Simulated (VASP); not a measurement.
## LuP in VASP 6.6.1, single-point calculation

INCAR

```
GGA = PE
LREAL = .FALSE.
LCHARG = .FALSE.
MAXMIX = 5
ENCUT = 520
LWAVE = .FALSE.
ALGO = Fast
ISMEAR = -1
LASPH = .TRUE.
SIGMA = 0.02
NSW = 0
ISIF = 2
NELM = 120
PREC = Accurate
EDIFF = 1E-7
IBRION = -1
NBANDS = 47
```

KPOINTS

```
KPOINTS created by Atomic Simulation Environment
0
Gamma
8 8 8
0 0 0
```

POSCAR

```
Lu P
 1.0000000000000000
     0.0000000000000000    3.0687482069000001    3.0994356889999999
     3.0687482069000001    0.0000000000000000    3.0994356889999999
     3.0687482069000001    3.0687482069000001    0.0000000000000000
 Lu  P
   1   1
Cartesian
  0.0000000000000000  0.0000000000000000  0.0000000000000000
  1.5343741034500000  1.5343741034500000  1.5497178444999999
```

The recommended PBE PAW datasets give the neutral cell 14 valence electrons.

Command

```
mpirun -np 1 vasp_std
```

Problem. How does this run end, and what does it give?

Solution. It converged. Results: gap between bands v and c on the k mesh 1.67 eV; least direct gap on the k mesh 1.67 eV; pressure 0.1 GPa. Band v is the last that the valence electrons fill when counted band by band, and c is the next.

OSZICAR

```
N       E                     dE             d eps       ncg     rms          rms(c)
DAV:   1     0.691505546537E+02    0.69151E+02   -0.40464E+03  8514   0.291E+02
DAV:   2    -0.920175459244E+01   -0.78352E+02   -0.71886E+02  8865   0.122E+02
DAV:   3    -0.128911322622E+02   -0.36894E+01   -0.36371E+01  9095   0.310E+01
DAV:   4    -0.129036942125E+02   -0.12562E-01   -0.12558E-01  8794   0.115E+00
DAV:   5    -0.129037229526E+02   -0.28740E-04   -0.28739E-04  7446   0.519E-02    0.203E+01
RMM:   6    -0.119915333810E+02    0.91219E+00   -0.66785E-02  8381   0.760E-01    0.138E+01
RMM:   7    -0.119623012482E+02    0.29232E-01   -0.21358E-02  9000   0.490E-01    0.449E+00
RMM:   8    -0.119581604346E+02    0.41408E-02   -0.68663E-03  8432   0.230E-01    0.231E-01
RMM:   9    -0.119582859533E+02   -0.12552E-03   -0.40203E-04  8621   0.602E-02    0.217E-01
RMM:  10    -0.119587153590E+02   -0.42941E-03   -0.17112E-04  9063   0.355E-02    0.122E-01
RMM:  11    -0.119587347625E+02   -0.19404E-04   -0.12289E-05  8969   0.931E-03    0.667E-02
RMM:  12    -0.119587529674E+02   -0.18205E-04   -0.63414E-06  9058   0.673E-03    0.124E-02
RMM:  13    -0.119587563327E+02   -0.33653E-05   -0.13448E-06  8694   0.355E-03    0.527E-03
RMM:  14    -0.119587568175E+02   -0.48478E-06   -0.26351E-07  8494   0.271E-03    0.245E-03
RMM:  15    -0.119587568703E+02   -0.52848E-07   -0.14782E-07  7788   0.200E-03
   1 F= -.11958757E+02 E0= -.11958757E+02  d E =-.386805E-11
```

On sound settings PBE gives a gap of 1.67 eV on its mesh and a pressure of 0.1 GPa for the intended cell.

The VASP run behind this (2 atoms in its input) needed 2.7 min (wall time) on one MPI rank of Intel Xeon Platinum 8488C. The host was shared with other jobs, which can slow a run.
